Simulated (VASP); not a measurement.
Level of theory: RPBE GGA, VASP's PBE PAW potentials (set 64) (plane waves; VASP 6.6.1).

VASP input:

**POSCAR**
```
InSb
1
    0.0000000000     3.3589572877     3.3589572877
    3.3589572877     0.0000000000     3.3589572877
    3.3589572877     3.3589572877     0.0000000000
In Sb
1 1
Direct
  0.0000000000   0.0000000000   0.0000000000
  0.2500000000   0.2500000000   0.2500000000
```

**INCAR**
```
SYSTEM = InSb
PREC = Accurate; ENCUT = 520; LREAL = .False.
LASPH = .True.; ICHARG = 11
EDIFF = 1E-7; NELM = 100; ALGO = Normal
LMAXMIX = 4
ISMEAR = 0; SIGMA = 0.05
GGA = RP
LWAVE = .False.; LCHARG = .False.; LORBIT = 11
```

**KPOINTS**
```
k-points along high-symmetry lines
15
Line-mode
Reciprocal
  0.000000   0.000000   0.000000 ! GAMMA
 -0.500000  -0.500000   0.000000 ! X

 -0.500000  -0.500000   0.000000 ! X
 -0.375000  -0.375000   0.250000 ! U

 -0.375000  -0.000000   0.375000 ! K
  0.000000   0.000000   0.000000 ! GAMMA

  0.000000   0.000000   0.000000 ! GAMMA
  0.000000   0.000000   0.500000 ! L

  0.000000   0.000000   0.500000 ! L
 -0.500000  -0.250000   0.250000 ! W

 -0.500000  -0.250000   0.250000 ! W
 -0.500000  -0.500000   0.000000 ! X
```

POTCAR, in this order: In_d Sb (PBE.64 set). Program: vasp_std. Read from the step before: CHGCAR.

The run wrote:

### OSZICAR
```
       N       E                     dE             d eps       ncg     rms          rms(c)
DAV:   1     0.110919286788E+03    0.11092E+03   -0.79490E+03  2340   0.133E+03
DAV:   2     0.257018756142E+01   -0.10835E+03   -0.10583E+03  2415   0.304E+02
DAV:   3    -0.499358776673E+01   -0.75638E+01   -0.73723E+01  3115   0.878E+01
DAV:   4    -0.520752021125E+01   -0.21393E+00   -0.21365E+00  2851   0.173E+01
DAV:   5    -0.521663755124E+01   -0.91173E-02   -0.91169E-02  3453   0.291E+00
DAV:   6    -0.521684032068E+01   -0.20277E-03   -0.20277E-03  2921   0.393E-01
DAV:   7    -0.521684721082E+01   -0.68901E-05   -0.68904E-05  3477   0.706E-02
DAV:   8    -0.521684731524E+01   -0.10442E-06   -0.10443E-06  2845   0.909E-03
DAV:   9    -0.521684731727E+01   -0.20332E-08   -0.20768E-08  1985   0.165E-03
   1 F= -.52168473E+01 E0= -.52152792E+01  d E =-.313625E-02
```

File OUTCAR:
```
 val. band max:        4.1408464188   @ k =   0.0000   0.0000   0.0000

 cond. band min:       4.2959664325   @ k =   0.0000   0.0000   0.0357



 k-point     1 :       0.0000    0.0000    0.0000
  band No.  band energies     occupation
      1     -10.3002      2.00000
      2     -10.3002      2.00000
      3     -10.3002      2.00000
      4     -10.2430      2.00000
      5     -10.2430      2.00000
      6      -5.9017      2.00000
      7       3.4475      2.00000
      8       4.1408      1.46916
      9       4.1408      1.46916
     10       4.1408      1.46915
     11       7.1377      0.00000
     12       7.1377      0.00000
     13       7.1377      0.00000

 k-point     2 :      -0.0357   -0.0357    0.0000
  band No.  band energies     occupation
      1     -10.3009      2.00000
      2     -10.2999      2.00000
      3     -10.2999      2.00000
      4     -10.2431      2.00000
      5     -10.2430      2.00000
      6      -5.8885      2.00000
      7       3.2045      2.00000
      8       4.0950      1.94557
      9       4.0950      1.94557
     10       4.3791      0.00000
     11       7.0907      0.00000
     12       7.2016      0.00000
     13       7.2016      0.00000

 k-point     3 :      -0.0714   -0.0714    0.0000
  band No.  band energies     occupation
      1     -10.3029      2.00000
      2     -10.2988      2.00000
      3     -10.2988      2.00000
      4     -10.2435      2.00000
      5     -10.2427      2.00000
      6      -5.8491      2.00000
      7       2.7805      2.00000
      8       3.9691      2.00000
      9       3.9691      2.00000
     10       4.7854      0.00000
     11       6.9671      0.00000
     12       7.3817      0.00000
     13       7.3817      0.00000

 k-point     4 :      -0.1071   -0.1071    0.0000
  band No.  band energies     occupation
      1     -10.3062      2.00000
      2     -10.2971      2.00000
      3     -10.2971      2.00000
      4     -10.2440      2.00000
...
```

The density is held fixed in this step, so its total energy and stress have no physical meaning. Unless said otherwise, spin-orbit coupling is left out, though it shifts the bands of the heavy elements here.

The two band edges printed at the top of the OUTCAR excerpt don't enclose a gap: at Γ, bands 8 to 10 are degenerate at 4.1408 eV and partly filled, so this run is gapless. Real InSb is a semiconductor with a small gap, which this level misses.

The compound is InSb in the zinc blende structure. It was relaxed first, which changed the volume by +11 %.
